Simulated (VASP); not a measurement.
## CaBrCl: single point with PBE+D3(BJ)

Slab: CaBrCl, a slab with vacuum.

```
CELL_PARAMETERS angstrom
4.30410 0.00000 0.00000
-2.15205 3.72746 0.00000
0.00000 0.00000 32.00000
ATOMIC_POSITIONS crystal
Ca 0.00000 0.00000 0.50262
Cl 0.33333 0.66667 0.54307
Br 0.66667 0.33333 0.45431
```

The cell was built by a generator and needn't be a form met in nature.

The cell isn't the ideal one: biaxial strain +0.040, atoms relaxed.

```json
{
 "Program": "VASP 6.6.1",
 "Task": "single point",
 "Functional": "PBE",
 "Dispersion": "D3(BJ)",
 "Potentials or basis": "VASP PAW PBE potentials, release 64 (Ca_sv, Cl, Br)",
 "Cutoff": "520 eV",
 "k mesh": "6 × 6 × 1",
 "Occupations": "gaussian, width 0.02 eV",
 "Spin": "no spin polarisation"
}
```

```yaml
Largest_force: 0.015 eV/Å
Band_gap_on_the_k_mesh: 5.37 eV, indirect (least direct gap 5.39 eV)
Dispersion_energy_per_atom: -0.151 eV
```

Forces in eV/Å, atoms in the order of the input:
```
Ca   0.000  0.000 -0.005
Cl   0.000  0.000  0.015
Br   0.000  0.000 -0.010
```

Levels at points of the mesh, in eV from the valence-band top:
```tsv
k point	band 10	band 11	band 12	band 13	band 14	band 15
(0.00, 0.00, 0.00)	-0.13	0.00	0.00	5.39	5.89	5.89
(0.50, 0.00, 0.00)	-0.61	-0.36	-0.24	5.37	6.49	6.81
```

Wall time 5.6 min on 1 thread of AMD EPYC 7R43 64-Core Processor (Zen 3), with other jobs on the host, peak memory 0.54 GiB.
